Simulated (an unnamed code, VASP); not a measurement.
# Si (silicene, 2 layers, AB stacking) in two plane-wave programs

Wanted: the spread between two codes on one cell, functional and k mesh. Of the first pair: The structure shown is the start of the unnamed-code relaxation below; VASP solves that cell, so the two are compared at the walk's first step.

Main program and level: unnamed code; plane waves, with VASP 6.6.1 beside it; PBE with D3(BJ).

### Step 1. Starting point

The cell holds 4 atoms: 4 Si. Its edges and angles: a = 3.870 Å, b = 3.870 Å, c = 20.200 Å, α = 90.0°, β = 90.0°, γ = 120.0°. Vacuum lies along c.

### Step 2. The unnamed code: relaxation, PBE with D3(BJ)

The unnamed code runs on its default PAW (the set named soft_2) files.

The two programs are compared at the cell with which this relaxation starts, whose forces are those of its first step.

input.yaml reads:

```yaml
crystal:
  lattice:
    - [3.87, 0.0, 0.0]
    - [-1.935, 3.3515183126, 0.0]
    - [0.0, 0.0, 20.2]
  atoms:
    - { symbol: Si, position: [0.6666666667, 0.3333333333, 0.396039604] }
    - { symbol: Si, position: [0.3333333333, 0.6666666667, 0.4183168317] }
    - { symbol: Si, position: [0.0, 0.0, 0.5816831683] }
    - { symbol: Si, position: [0.6666666667, 0.3333333333, 0.603960396] }
kpoints:
  mp_grid: { grid: [12, 12, 1] }
hamiltonian:
  xc: pbe
  dispersion: d3bj
scf:
  occupations: { method: fermi_dirac, width: 0.05 }
  convergence: { dr2_threshold: 1.0e-08 }
efield:
  axis: 3
  dipole_correction: true
  ramp_position: 0.97
  ramp_width: 0.04
relax:
  f_tol: 0.01
  cell: { fix: [c, alpha, beta] }
output:
  write_potential: true
  write_density: true
  volumetric_format: npy
```

Command:

```bash
> dft run input.yaml --threads 4 --pin off --max-ram 8192MiB --backend cpu --events-out ev --progress --plain --runs-dir out
```

Numbers of over 12 decimals in the logs are rounded to 6 here.

The log of the run:

```text
Warning: relax.cell: scf.convergence.dr2_threshold = 1e-8 eV is looser than the 4e-10 eV advised for a relaxation that steers and ends on the stress (1e-10 eV for each atom of the cell: 4). What an SCF threshold leaves in a stress goes as its square root, and in the free energy as the threshold itself, and one threshold admits the most on a small cell: [figures from the program's tests cut] Set scf.convergence.dr2_threshold to 4e-10 eV or tighter. The threshold is an SCF's pass mark: one that does not reach it within its budget of iterations ends unconverged, or closes short of it on a stop that the run arms, and scf.convergence.dr2_threshold's page says what that costs each kind of run
Engine: dft, aarch64-unknown-linux-gnu
Pseudopotentials: kind: paw
Pseudopotential: Si, paw, valence charge 4, recommended cutoff 420 eV (normal), Si.paw
Functional definition: PBE
  parameter kappa = 0.804
  parameter beta = 0.066725
  exchange = pbe_x(kappa = kappa, mu = beta*pi^2/3)
  correlation = pbe_c(beta = beta)
Crystal: 4 atoms, lattice volume = 262.002 Å³
Basis set: ecut = 420 eV, 5179 PW (Γ), exchange–correlation on 54×54×288 points (8 copies of the dense FFT grid, shifted against one another)
Bands: 12, of which v1, the nominal top of the filled ones, is band 8 counted from 1 (7 counted from 0)
Symmetry: 6 space group operations
k-points: 19 of 144 (time reversal used)
Non-local potential: Si, projectors of the file, l = 0: 2, l = 1: 2, l = 2: 2
PAW form: soft (Blöchl's): semilocal exchange-correlation on the pseudo side does not see the compensation charge
PAW one-centre angular grid: Si, 110 points (default); XC on 64 Gauss nodes
Initial density: superposition of atomic densities (neutral atoms: chi_scale 0, normalization atom), corrected by the library's trained network
Initial wavefunctions: pseudopotential atomic-orbital guess
Functional: x = pbe(κ = 0.804, μ = 0.219515), c = pbe(β = 0.066725)
SCF iter   1: F=—  HF=-2541.792864 eV  |F-HF|=—  |Δ(HF+E_count)|=         —  Δρ=2.54e-3  dr2=5.54e-2  ethr=1.77e-3  p=-0.000 e·Å  D=-2.52e-4 V/Å  ΔV_dip=0.01 eV  dr2_dipole=1.08e-6  V_vac-E_F(+/−)=4.86/4.85 eV  ⟨swp⟩=9.1  Hψ=2015  notcnv=0
efield: sawtooth ramp at fractional position 0.9700 (set: `efield.ramp_position`, or a place that a band, a saddle search or an elastic batch's reference lends), width 0.0400; the density the first Hamiltonian is built on has a dipole p = -0.000 e·Å; the dipole correction subtracts the counter field D = -2.52e-4 V/Å, which shifts the + side's vacuum level by +0.01 eV against the − side's; the planar-averaged density in the ramp window peaks in size at 2.9e-5 e/Å³
preconditioner: auto → LDOS  [insulator: Δε(μ)=0.498 eV  Ē_g=7.059 eV  σ=0.050 eV  W_gap=0.61  n_scr=10 (ndim 8)  ℏωp=9.2 eV  f_vac=0.571  D(μ)=0.38/eV (n_scr^D=2)  ε∞_Penn≈2.7  β→1.0]
SCF iter   2: F=—  HF=-2541.825041 eV  |F-HF|=—  |Δ(HF+E_count)|=   3.22e-2  Δρ=3.62e-3  dr2=2.17e-1  ethr=3.46e-4  p=0.000 e·Å  D=2.89e-4 V/Å  ΔV_dip=-0.01 eV  dr2_dipole=5.52e-6  V_vac-E_F(+/−)=4.43/4.44 eV  ⟨swp⟩=4.1  Hψ=738  notcnv=0  recentre
SCF iter   3: F=—  HF=-2541.787483 eV  |F-HF|=—  |Δ(HF+E_count)|=   3.76e-2  Δρ=7.20e-4  dr2=3.93e-3  ethr=3.46e-4  p=-0.000 e·Å  D=-1.05e-4 V/Å  ΔV_dip=0.00 eV  dr2_dipole=2.35e-7  V_vac-E_F(+/−)=4.77/4.77 eV  ⟨swp⟩=3.4  Hψ=496  notcnv=0
SCF iter   4: F=—  HF=-2541.787172 eV  |F-HF|=—  |Δ(HF+E_count)|=   3.11e-4  Δρ=8.46e-5  dr2=3.28e-5  ethr=2.46e-5  p=0.000 e·Å  D=5.24e-5 V/Å  ΔV_dip=-0.00 eV  dr2_dipole=2.14e-7  V_vac-E_F(+/−)=4.73/4.74 eV  ⟨swp⟩=2.3  Hψ=341  notcnv=0
SCF iter   5: F=—  HF=-2541.787234 eV  |F-HF|=—  |Δ(HF+E_count)|=   6.24e-5  Δρ=2.18e-5  dr2=1.81e-6  ethr=2.05e-7  p=-0.000 e·Å  D=-6.19e-5 V/Å  ΔV_dip=0.00 eV  dr2_dipole=3.18e-7  V_vac-E_F(+/−)=4.74/4.74 eV  ⟨swp⟩=2.3  Hψ=372  notcnv=0
SCF iter   6: F=—  HF=-2541.787264 eV  |F-HF|=—  |Δ(HF+E_count)|=   3.01e-5  Δρ=1.15e-5  dr2=2.79e-6  ethr=1.13e-8  p=0.000 e·Å  D=1.24e-4 V/Å  ΔV_dip=-0.00 eV  dr2_dipole=1.20e-6  V_vac-E_F(+/−)=4.74/4.74 eV  ⟨swp⟩=2.4  Hψ=375  notcnv=0
SCF iter   7: F=—  HF=-2541.787264 eV  |F-HF|=—  |Δ(HF+E_count)|=   2.93e-7  Δρ=2.53e-6  dr2=4.77e-8  ethr=1.13e-8  p=-0.000 e·Å  D=-1.21e-5 V/Å  ΔV_dip=0.00 eV  dr2_dipole=1.09e-8  V_vac-E_F(+/−)=4.74/4.74 eV  ⟨swp⟩=2.3  Hψ=297  notcnv=0
SCF iter   8: F=-2541.787264 eV  HF=-2541.787264 eV  |F-HF|=5.34e-9  |Δ(HF+E_count)|=   4.11e-8  Δρ=7.94e-7  dr2=2.06e-9  ethr=6.25e-11  p=0.000 e·Å  D=1.02e-7 V/Å  ΔV_dip=-0.00 eV  dr2_dipole=3.92e-12  V_vac-E_F(+/−)=4.74/4.74 eV  ⟨swp⟩=9.3  Hψ=1516  notcnv=0
SCF 1 converged in 8 iterations: F = -2541.787264 eV  dr2 = 2.06e-9
[...]
SCF iter   7: F=-2541.854416 eV  HF=-2541.854416 eV  |F-HF|=1.55e-9  |Δ(HF+E_count)|=   1.50e-8  Δρ=4.89e-7  dr2=2.38e-9  ethr=6.25e-11  p=-0.000 e·Å  D=-2.43e-6 V/Å  ΔV_dip=0.00 eV  dr2_dipole=7.08e-10  V_vac-E_F(+/−)=4.75/4.75 eV  ⟨swp⟩=9.2  Hψ=1493  notcnv=0
SCF 4 converged in 7 iterations: F = -2541.854416 eV  dr2 = 2.38e-9
  greatest PAW one-centre occupation: 0.659 electrons in one spin orbital (limit 2), on the Si atom at site 0 (counted from 0), in its partial waves of l = 0
relax step   4: F+E_penalty+E_count = -2541.85441585 eV  Δ(F+E_penalty+E_count) = -5.856e-3 eV  max|allowed force component| = 6.337e-2 eV/Å  Δτ_max = 0.0513 Å  P = +0.134 GPa  Ω = 255.115 Å³  energy of the carried Pulay correction = +3.001e-4 eV  fix = [c, alpha, beta]  reactions: c +0.120 GPa  (7 SCF iters, accepted)
[...]
relax step   5: F+E_penalty+E_count = -2541.85581643 eV  Δ(F+E_penalty+E_count) = -1.401e-3 eV  max|allowed force component| = 1.122e-3 eV/Å  Δτ_max = 0.0237 Å  P = -0.007 GPa  Ω = 255.451 Å³  energy of the carried Pulay correction = +2.853e-4 eV  fix = [c, alpha, beta]  reactions: c -0.001 GPa  (6 SCF iters, accepted)
[...]
relax step   6: F+E_penalty+E_count = -2541.85557831 eV  Δ(F+E_penalty+E_count) = +2.381e-4 eV  max|allowed force component| = 1.196e-3 eV/Å  Δτ_max = 0.0000 Å  P = -0.009 GPa  Ω = 255.451 Å³  fix = [c, alpha, beta]  reactions: c -0.003 GPa  stress off target by 1.29e-2 GPa on what of the cell is left free  SCF on the basis re-selected at this cell (its energy is not comparable with the rows above)  (3 SCF iters)
basis re-selected at this cell: Δ(F+E_penalty+E_count) = +2.381e-4 eV, ΔP = -0.002 GPa vs the last step (what re-selecting the basis moved, of the pressure what is left beyond the Pulay correction that the steps carried, after the strain that the cell walked since its last selection, with what the two solves' SCF thresholds leave and, on support functions, any second-order correction that the steps lacked; it is no m [...]
SCF converged after 3 iterations
Free energy (F): -2541.855578 eV
Harris-Foulkes:  -2541.855578 eV  (|F-HF|=3.98e-9)
Internal energy: -2541.851677 eV  (E = F + TS)
E sigma→0 (E₀):  -2541.853628 eV
Entropy (-TS):   -0.003901 eV (-0.975 meV/atom)
Fermi energy:    -1.321056 eV
Dipole field:    D = 0.000026 V/Å  (p = 0.000037 e·Å, saw-weighted, corrected)
Work function:   Φ+ = 4.7702 eV   Φ− = 4.7707 eV
Levels:          The Fermi level and band energies are counted from a zero that moves with the ramp; work functions are not
--- Per-component energies (eV) ---
  E_band       = -97.062669
  E_kinetic    = 156.580367
  E_local      = -3086.351563  (includes V_loc(G=0)·N_el)
  E_nonlocal   = 104.858171
  E_hartree    = 1460.105847
  E_xc         = -218.050556
  E_vxc        = -183.131394  (∫ρ·V_xc dr)
  E_paw        = -2050.460134  (= ΣΔE_a)
  E_vpaw       = -9.232110  (= ΣTr[D̂ρ^β])
  E_aug_tail   = 0.000025  (compensation charges beyond the density's cutoff)
  E_efield     = 0.000000  (sawtooth field / dipole correction)
  E_vefield    = -0.000084  (∫n·V_field dr)
  E_ewald      = 1092.650681
  E_disp       = -1.184516  (pairwise vdW)
  E_smearing   = -0.003901  (= −TS)
  E_closure    = -0.000000  (closes the sum)
  Σ components = -2541.855578   (vs F -2541.855578, Δ=0.00e0)
--- Forces (eV/Å), atoms counted from 1 ---
  atom   1  Si     0.00000000     0.00000000    -0.00120185
  atom   2  Si     0.00000000    -0.00000000     0.00000446
  atom   3  Si    -0.00000000     0.00000000    -0.00001541
  atom   4  Si     0.00000000    -0.00000000     0.00118838
  max |Σ_I F_I| component: 2.44e-5 eV/Å
--- Stress (GPa, compression-positive) ---
       -0.012886       0.000000       0.000000
        0.000000      -0.012886      -0.000000
        0.000000      -0.000000      -0.002568
  P = ⅓ Tr σ = -0.0094 GPa (-0.094 kbar)
--- Band table (eV; the first three rows and the last of 19) ---
  k-point 0: bands = [... 4 lower, -2.2074, -2.2074, -2.0847, -2.0847, 0.9036, 1.0719, 1.3049, 1.6731]
  k-point 1: bands = [... 4 lower, -2.8765, -2.5574, -2.4234, -2.1770, 1.0748, 1.1735, 1.6543, 1.8277]
  k-point 2: bands = [... 4 lower, -3.9377, -2.8344, -2.7118, -2.4692, 0.6483, 1.0630, 1.5431, 2.5958]
  k-point 18: bands = [... 4 lower, -5.6230, -5.6230, -2.0152, -1.4400, -1.4400, -0.5132, 3.2703, 3.2703]
--- Relaxed structure (5 steps of the walk, 5 accepted, 1 SCFs on fresh bases) ---
  F+E_penalty+E_count = -2541.85557831 eV   max|allowed force component| = 1.196e-3 eV/Å   (the final SCF, on the basis selected at the relaxed cell)
  cell:  # Å, volume = 255.4507 Å³
    - [3.821312, 0, 0]
    - [-1.910656, 3.309353, 0]
    - [0, 0, 20.2]
  atoms:
    - { symbol: Si, position: [0.666667, 0.333333, 0.403261] }
    - { symbol: Si, position: [0.333333, 0.666667, 0.432250] }
    - { symbol: Si, position: [-2.468355032298152e-17, -2.1611525027102948e-17, 0.567750] }
    - { symbol: Si, position: [0.666667, 0.333333, 0.596739] }
```

Elapsed: 7.4 s, on 4 threads of Arm Neoverse V2, shared host; peak memory 0.48 GiB.

### Step 3. VASP: single point, PBE with D3(BJ), start cell, pair 1

The same cell, functional, mesh and smearing now go to VASP, with its own data sets.

Lines of VASP's logs that name or quote its potential files are left out.

INCAR reads:

```
SYSTEM = Si
PREC = Accurate
ENCUT = 400
EDIFF = 1E-06
NELM = 120
ISMEAR = -1
SIGMA = 0.05
LREAL = .FALSE.
ALGO = Normal
GGA = PE
IVDW = 12
NBANDS = 14
LORBIT = 11
LWAVE = .FALSE.
LCHARG = .FALSE.
ISIF = 2
LDIPOL = .TRUE.
IDIPOL = 3
DIPOL = 0.5 0.5 0.5
LVHAR = .TRUE.
LASPH = .TRUE.
GGA_COMPAT = .FALSE.
NELMDL = -8
```

POSCAR reads:

```
Si
1.0
    3.8700000000      0.0000000000      0.0000000000
   -1.9350000000      3.3515180000      0.0000000000
    0.0000000000      0.0000000000     20.2000000000
Si
4
Direct
    0.6666667164      0.3333334328      0.3960396040
    0.3333334328      0.6666668656      0.4183168317
    0.0000000000      0.0000000000      0.5816831683
    0.6666667164      0.3333334328      0.6039603960
```

KPOINTS reads:

```
Automatic mesh
0
Gamma
12 12 1
0 0 0
```

The projector-augmented-wave data sets are Si (PBE family, release 64).

Command:

```bash
> mpirun -np 1 vasp_std
```

The log of the run:

```text
[banner, memory and clock lines left out]
running    1 mpi-ranks, on    1 nodes
 distrk:  each k-point on    1 cores,    1 groups
 distr:  one band on    1 cores,    1 groups

 POSCAR found type information on POSCAR Si
 POSCAR found :  1 types and       4 ions
 LDA part: xc-table for (Slater+PW92), standard interpolation
 POSCAR, INCAR and KPOINTS ok, starting setup
 FFT: planning ... GRIDC
 FFT: planning ... GRID_SOFT
 FFT: planning ... GRID
 WAVECAR not read
 entering main loop
       N       E                     dE             d eps       ncg     rms          rms(c)
DAV:   1     0.621855875583E+02    0.62186E+02   -0.42049E+03   532   0.645E+02
DAV:   2    -0.138065362850E+02   -0.75992E+02   -0.70624E+02   836   0.124E+02
DAV:   3    -0.195299877321E+02   -0.57235E+01   -0.56420E+01   682   0.351E+01
DAV:   4    -0.196981281971E+02   -0.16814E+00   -0.16754E+00   734   0.810E+00
DAV:   5    -0.197067580493E+02   -0.86299E-02   -0.86283E-02   794   0.183E+00
DAV:   6    -0.197070877655E+02   -0.32972E-03   -0.32971E-03   832   0.307E-01
DAV:   7    -0.197070922308E+02   -0.44653E-05   -0.44654E-05   810   0.352E-02
DAV:   8    -0.197070923543E+02   -0.12349E-06   -0.12374E-06   696   0.528E-03    0.654E+00
DAV:   9    -0.193387157926E+02    0.36838E+00   -0.24290E-01   682   0.227E+00    0.391E+00
DAV:  10    -0.191644593969E+02    0.17426E+00   -0.53137E-01   706   0.344E+00    0.331E-01
DAV:  11    -0.191653980216E+02   -0.93862E-03   -0.43510E-02   678   0.117E+00    0.186E-01
DAV:  12    -0.191649258348E+02    0.47219E-03   -0.29043E-03   890   0.299E-01    0.155E-01
DAV:  13    -0.191645480165E+02    0.37782E-03   -0.39567E-04   712   0.946E-02    0.868E-02
DAV:  14    -0.191639575978E+02    0.59042E-03   -0.56587E-04   712   0.106E-01    0.534E-02
[...]
DAV:  18    -0.191645587828E+02   -0.83551E-04   -0.17362E-05   664   0.211E-02    0.745E-03
DAV:  19    -0.191645637690E+02   -0.49863E-05   -0.33338E-06   694   0.802E-03    0.689E-03
DAV:  20    -0.191645948373E+02   -0.31068E-04   -0.50475E-06   670   0.723E-03    0.217E-03
DAV:  21    -0.191646085408E+02   -0.13704E-04   -0.31651E-07   536   0.243E-03    0.337E-03
DAV:  22    -0.191646473844E+02   -0.38844E-04   -0.40214E-06   640   0.504E-03    0.731E-04
DAV:  23    -0.191646507901E+02   -0.34057E-05   -0.10399E-07   542   0.141E-03    0.181E-03
DAV:  24    -0.191646552308E+02   -0.44407E-05   -0.29159E-07   502   0.141E-03    0.250E-04
DAV:  25    -0.191646556708E+02   -0.43998E-06   -0.37427E-08   536   0.580E-04
   1 F= -.20243017E+02 E0= -.20241528E+02  d E =-.297838E-02
```

[end of part 1 of 2]

[Lines on the potential files, build, host, timing and source positions are cut from VASP's logs without a mark.]

[Logs are printed without paths, hosts, clocks, repeated set-up lines and the standing remarks that a program may print on its own settings, such as how far it seeks lower states.]

[Hosts, paths, dates, database ids (printed as entryN), source tags and the programs' standing remarks are cut or masked in the printed files.]

[VASP runs that did not converge can be left out without a line of their own.]
